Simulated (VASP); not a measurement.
# RbLiO2 (Imm2) in VASP: single point with LDA

Aim: the single point of RbLiO2 with LDA.

Everything below comes from runs of VASP 6.6.1. Logs are shortened: lines on timing, memory, paths and dates and some standing lists are left out, and cuts for length are marked.

## (1) The structure

It takes space group Imm2 (No. 44, orthorhombic). Conventional cell: a = 3.681 Å, b = 5.242 Å, c = 6.199 Å, α = 90.00°, β = 90.00°, γ = 90.00°. Rb (site symmetry mm2) is surrounded by 6 O at 2.49 to 2.50 Å. Li (site symmetry mm2) is surrounded by 6 O at 2.49 to 2.50 Å. O (site symmetry m) has 1 O at 1.31 Å as nearest neighbours.

The cell was built by a generator and needn't be a form met in nature.

## (2) Single point, LDA

INCAR

```
SYSTEM = RbLiO2
ALGO = Normal
EDIFF = 1E-6
ENCUT = 520
GGA = CA
ISIF = 2
ISMEAR = 0
LASPH = .TRUE.
LCHARG = .FALSE.
LREAL = .FALSE.
LWAVE = .FALSE.
NBANDS = 20
NELM = 100
PREC = Accurate
SIGMA = 0.1
```

KPOINTS

```
k-points
0
G
  6 6 6
  0 0 0
```

POSCAR

```
RbLiO2
1.0
   -1.8403200000      2.6209600000      3.0993300000
    1.8403200000     -2.6209600000      3.0993300000
    1.8403200000      2.6209600000     -3.0993300000
Rb Li O
1 1 2
Direct
    0.7500000000      0.7500000000      0.0000000000
    0.2500000000      0.2500000000      0.0000000000
    0.6250000000      0.0000000000      0.6250000000
    0.3750000000      0.0000000000      0.3750000000
```

Potentials or basis: VASP PAW LDA potentials, release 64 (Rb_sv, Li_sv, O).

The run is started by

```
$ cat potpaw_LDA.64/Rb_sv/POTCAR potpaw_LDA.64/Li_sv/POTCAR potpaw_LDA.64/O/POTCAR > POTCAR
$ mpirun -np 1 vasp_std > vasp.out
```

OUTCAR:

```text
SYSTEM = RbLiO2
   EDIFF = 1E-6
   ENCUT = 520
   GGA = CA
   ISIF = 2
   ISMEAR = 0
   LASPH = .TRUE.
   LREAL = .FALSE.
   NELM = 100
   PREC = Accurate

 ion  position               nearest neighbor table
   1  0.750  0.750  0.000-   3 2.49   4 2.49   3 2.49   4 2.49   3 2.50   4 2.50   2 3.10   2 3.10
                             2 3.20   2 3.20   2 3.20   2 3.20   3 3.62   4 3.62
   2  0.250  0.250  0.000-   1 3.10   1 3.10   1 3.20   1 3.20   1 3.20   1 3.20
   3  0.625  0.000  0.625-   4 1.31   1 2.49   1 2.49   1 2.50   1 3.62
   4  0.375  0.000  0.375-   3 1.31   1 2.49   1 2.49   1 2.50   1 3.62

  LATTYP: Found a body centered orthorhombic cell.
 ALAT       =     3.6806400000
 B/A-ratio  =     1.4241870979
 C/A-ratio  =     1.6841255869

  Lattice vectors:

 A1 = (  -1.8403200000,   2.6209600000,   3.0993300000)
 A2 = (   1.8403200000,  -2.6209600000,   3.0993300000)
 A3 = (   1.8403200000,   2.6209600000,  -3.0993300000)

Analysis of symmetry for initial positions (statically):
=====================================================================
 Subroutine PRICEL returns:
 Original cell was already a primitive cell.

 Routine SETGRP: Setting up the symmetry group for a
 body centered orthorhombic supercell.

 Subroutine GETGRP returns: Found  4 space group operations
 (whereof  4 operations were pure point group operations)
 out of a pool of  8 trial point group operations.

The static configuration has the point symmetry C_2v.

Analysis of symmetry for dynamics (positions and initial velocities):
=====================================================================
 Subroutine PRICEL returns:
 Original cell was already a primitive cell.

 Routine SETGRP: Setting up the symmetry group for a
 body centered orthorhombic supercell.

 Subroutine GETGRP returns: Found  4 space group operations
 (whereof  4 operations were pure point group operations)
 out of a pool of  8 trial point group operations.

The dynamic configuration has the point symmetry C_2v.

 Subroutine INISYM returns: Found  4 space group operations
 (whereof  4 operations are pure point group operations),
 and found     1 'primitive' translations

----------------------------------------------------------------------------------------

                                     Primitive cell

  volume of cell :      59.7973

  direct lattice vectors                    reciprocal lattice vectors
    -1.840320000  2.620960000  3.099330000     0.000000000  0.190769794  0.161325190
     1.840320000 -2.620960000  3.099330000     0.271691880  0.000000000  0.161325190
     1.840320000  2.620960000 -3.099330000     0.271691880  0.190769794  0.000000000

  length of vectors
     4.456686602  4.456686602  4.456686602     0.249837810  0.315978313  0.331978300

  position of ions in fractional coordinates (direct lattice)
     0.750000000  0.750000000  0.000000000
     0.250000000  0.250000000  0.000000000
     0.625000000  0.000000000  0.625000000
     0.375000000  0.000000000  0.375000000

  ion indices of the primitive-cell ions
   primitive index   ion index
                 1           1
                 2           2
                 3           3
                 4           4

----------------------------------------------------------------------------------------

 KPOINTS: k-points

Automatic generation of k-mesh.
 Grid dimensions read from file:
 generate k-points for:    6    6    6

 Generating k-lattice:

  Cartesian coordinates                     Fractional coordinates (reciprocal lattice)
     0.000000000  0.031794966  0.026887532     0.166666667 -0.000000000  0.000000000
     0.045281980  0.000000000  0.026887532    -0.000000000  0.166666667  0.000000000
     0.045281980  0.031794966  0.000000000     0.000000000  0.000000000  0.166666667

  Length of vectors
     0.041639635  0.052663052  0.055329717

  Shift w.r.t. Gamma in fractional coordinates (k-lattice)
     0.000000000  0.000000000  0.000000000

 Subroutine IBZKPT returns following result:
 ===========================================

 Found     46 irreducible k-points:

 Following reciprocal coordinates:
            Coordinates               Weight
  0.000000  0.000000  0.000000      1.000000
  0.166667  0.000000  0.000000      4.000000
  0.333333  0.000000  0.000000      4.000000
  0.500000  0.000000 -0.000000      2.000000
  0.000000  0.166667 -0.000000      4.000000
  0.166667  0.166667 -0.000000      8.000000
[... 16 lines left out ...]
 -0.166667  0.166667  0.166667      2.000000
  0.166667  0.333333  0.166667      4.000000
 [... further k-points ...]
   k-points           NKPTS =     46   k-points in BZ     NKDIM =     46   number of bands    NBANDS=     20
   number of dos      NEDOS =    301   number of ions     NIONS =      4
   total plane-waves  NPLWV =  46656
   dimension x,y,z NGX =    36 NGY =   36 NGZ =   36
   dimension x,y,z NGXF=    72 NGYF=   72 NGZF=   72
   ions per type =               1   1   2
   NGX,Y,Z   is equivalent  to a cutoff of  13.43, 13.43, 13.43 a.u.
   NGXF,Y,Z  is equivalent  to a cutoff of  26.86, 26.86, 26.86 a.u.
 SYSTEM =  RbLiO2
   PREC   = accura    normal or accurate (medium, high low for compatibility)
   ISTART =      0    job   : 0-new  1-cont  2-samecut
   ICHARG =      2    charge: 1-file 2-atom 10-const
   ISPIN  =      1    spin polarized calculation?
   LNONCOLLINEAR =      F non collinear calculations
   LSORBIT =      F    spin-orbit coupling
   LASPH  =      T    aspherical Exc in radial PAW
   ENCUT  =  520.0 eV  38.22 Ry    6.18 a.u.   8.29  8.29  8.29*2*pi/ulx,y,z
   NELM   =    100;   NELMIN=  2; NELMDL= -5     # of ELM steps
   EDIFF  = 0.1E-05   stopping-criterion for ELM
   LREAL  =      F    real-space projection
   EDIFFG = 0.1E-04   stopping-criterion for IOM
   NSW    =      0    number of steps for IOM
   IBRION =     -1    ionic relax: 0-MD 1-quasi-New 2-CG
   NFREE  =      0    steps in history (QN), initial steepest desc. (CG)
   ISIF   =      2    stress and relaxation
   ISYM   =      2    0-nonsym 1-usesym 2-fastsym
   POTIM  = 0.5000    time-step for ionic-motion
   TEBEG  =    0.0;   TEEND  =   0.0 temperature during run
   PSTRESS=    0.0 pullay stress
   NELECT =      24.0000    total number of electrons
   NUPDOWN=      -1.0000    fix difference up-down
   EMIN   =  10.00;   EMAX   =-10.00  energy-range for DOS
   EFERMI =   0.00;   METHOD = LEGACY
   ISMEAR =     0;   SIGMA  =   0.10  broadening in eV -4-tet -1-fermi 0-gaus
   EFERMI_NEDOS =   21; number of points for ismear=-14 and -15
   IALGO  =     38    algorithm
   IMIX   =      4    mixing-type and parameters
     AMIX     =   0.40;   BMIX     =  1.00
     AMIX_MAG =   1.60;   BMIX_MAG =  1.00
  volume/ion in A,a.u.               =      14.95       100.88
  Fermi-wavevector in a.u.,A,eV,Ry     =   1.207586  2.282007 19.840885  1.458264
  Thomas-Fermi vector in A             =   2.343219
   LORBIT       =      0    0 simple, 1 ext, 2 COOP (PROOUT), +10 PAW based schemes
   GGA     = CA    functional components
   LHFCALC =     F    Hartree Fock is set to
   AEXX    =    0.0000 exact exchange contribution
   IVDW    =     0    specifies the selected vdW correction
   LEPSILON=     F    determine dielectric tensor
   LRPA    =     F    only Hartree local field effects (RPA)
 non-spin polarized calculation
 Gauss-broadening in eV      SIGMA  =   0.10
  energy-cutoff  :      520.00
  volume of cell :       59.80
 maximum number of plane-waves:      1628
 NGX is ok and might be reduce to    36
   NGX = 17   NGY = 17   NGZ = 17

 number of electron      23.9999997 magnetization

 Free energy of the ion-electron system (eV)
  ---------------------------------------------------
  ext. energy  EPLUGINS =         0.00000000
  ---------------------------------------------------
  free energy    TOTEN  =       -17.52549979 eV

  energy without entropy =      -17.52549979  energy(sigma->0) =      -17.52549979

 E-fermi :   2.8097     XC(G=0):  -9.3826

 val. band max:        2.2115894473   @ k =  -0.1667   0.1667   0.1667
 cond. band min:       3.8342880874   @ k =   0.1667  -0.1667   0.1667
 fundamental gap:      1.6226986401
 Fermi energy:         2.8096963534

 k-point     1 :       0.0000    0.0000    0.0000
  band No.  band energies     occupation
      1     -44.3744      2.00000
      2     -24.0071      2.00000
      3     -21.2351      2.00000
      4     -11.8154      2.00000
      5      -8.3060      2.00000
      6      -8.0520      2.00000
[... 12 lines left out ...]
     19      10.3253      0.00000
     20      12.1692      0.00000

 k-point     2 :       0.1667    0.0000    0.0000
  band No.  band energies     occupation
      1     -44.3744      2.00000
      2     -23.9731      2.00000
      3     -21.2855      2.00000
      4     -11.8832      2.00000
      5      -8.3672      2.00000
      6      -7.8960      2.00000
[... 12 lines left out ...]
     19      11.0321      0.00000
     20      11.9509      0.00000

 k-point     3 :       0.3333    0.0000    0.0000
  band No.  band energies     occupation
      1     -44.3743      2.00000
      2     -23.9014      2.00000
      3     -21.3898      2.00000
      4     -12.0092      2.00000
      5      -8.3682      2.00000
      6      -7.9337      2.00000
[... 12 lines left out ...]
     19      11.5501      0.00000
     20      12.3394      0.00000

 k-point     4 :       0.5000    0.0000   -0.0000
  band No.  band energies     occupation
      1     -44.3743      2.00000
      2     -23.8633      2.00000
      3     -21.4444      2.00000
      4     -12.0683      2.00000
      5      -8.3458      2.00000
      6      -7.9701      2.00000
[... 429 lines left out ...]
 k-point    23 :      -0.1667    0.1667    0.1667
  band No.  band energies     occupation
      1     -44.3738      2.00000
      2     -23.7518      2.00000
      3     -21.5026      2.00000
      4     -11.8569      2.00000
      5      -8.5925      2.00000
      6      -8.4178      2.00000
[... 12 lines left out ...]
     19      11.1099      0.00000
     20      12.3413      0.00000

 k-point    24 :       0.1667    0.3333    0.1667
  band No.  band energies     occupation
      1     -44.3735      2.00000
      2     -23.5768      2.00000
      3     -21.7084      2.00000
      4     -11.9334      2.00000
      5      -8.7600      2.00000
      6      -8.4787      2.00000
[... 12 lines left out ...]
     19      11.5446      0.00000
     20      13.0933      0.00000

 [... further k-points ...]
[... 5 lines left out ...]
  --------------------------------------------------------------------------------------
  -------------------------------------------------------------------------------------
  Total        1.8773197      9.3845625      1.5079209      0.0000000      0.0000000      0.0000000
  in kB       50.2999172    251.4450338     40.4024400      0.0000000      0.0000000      0.0000000
  external PRESSURE =     114.0491303 kB  Pullay stress =       0.0000000 kB

 VOLUME and BASIS-vectors are now :
 -----------------------------------------------------------------------------
  energy-cutoff  :      520.00
  volume of cell :       59.80
      direct lattice vectors                 reciprocal lattice vectors
    -1.840320000  2.620960000  3.099330000     0.000000000  0.190769794  0.161325190
     1.840320000 -2.620960000  3.099330000     0.271691880  0.000000000  0.161325190
     1.840320000  2.620960000 -3.099330000     0.271691880  0.190769794  0.000000000

 POSITION                                       TOTAL-FORCE (eV/Angst)
 -----------------------------------------------------------------------------------
      0.00000      0.00000      4.64900         0.000000      0.000000      0.999017
      0.00000      0.00000      1.54967         0.000000      0.000000      0.632372
      0.00000      3.27620      0.00000        -0.000000      6.485653     -0.815694
      0.00000      1.96572      0.00000        -0.000000     -6.485653     -0.815694
 -----------------------------------------------------------------------------------
    total drift:                               -0.000000     -0.000000     -0.000533

  FREE ENERGIE OF THE ION-ELECTRON SYSTEM (eV)
  ---------------------------------------------------
  free  energy   TOTEN  =       -17.5254997930 eV

  energy  without entropy=      -17.5254997930  energy(sigma->0) =      -17.52549979
```

Run time: 27 s. Hardware: 1 thread of Intel Xeon 6975P-C (Granite Rapids), shared host; peak memory 0.2 GiB.

What came out:

| Item | Value |
| --- | --- |
| Free energy | -17.5255 eV |
| Largest force | 6.537 eV/Å |
| Band gap on the k mesh | 1.62 eV, indirect (least direct gap 1.95 eV) |

Forces on the atoms (eV/Å):
```
Rb   0.000  0.000  0.999
Li   0.000  0.000  0.632
O    0.000  6.486 -0.816
O    0.000 -6.486 -0.816
```

Levels at points of the mesh, in eV from the valence-band top:
```tsv
k point	band 10	band 11	band 12	band 13	band 14	band 15
(0.00, 0.00, 0.00)	-5.64	-0.58	-0.25	1.70	5.56	6.03
(0.50, 0.00, 0.00)	-5.42	-0.71	-0.38	2.29	4.26	4.81
(0.00, 0.50, 0.00)	-5.17	-0.97	-0.57	2.66	5.35	5.42
(0.50, 0.50, 0.00)	-5.15	-0.97	-0.89	3.98	4.01	5.59
(0.50, 0.50, 0.50)	-5.10	-0.43	-0.18	2.44	3.98	5.44
```

Caveat: the cutoff is under 1.25 times the usual one of these potentials, so pressure, stress and relaxed cells hold a basis-set (Pulay) error; forces of over 1 eV/Å show positions far from the minimum, so gaps and moduli don't describe the material at rest. A k mesh can miss the band edges.
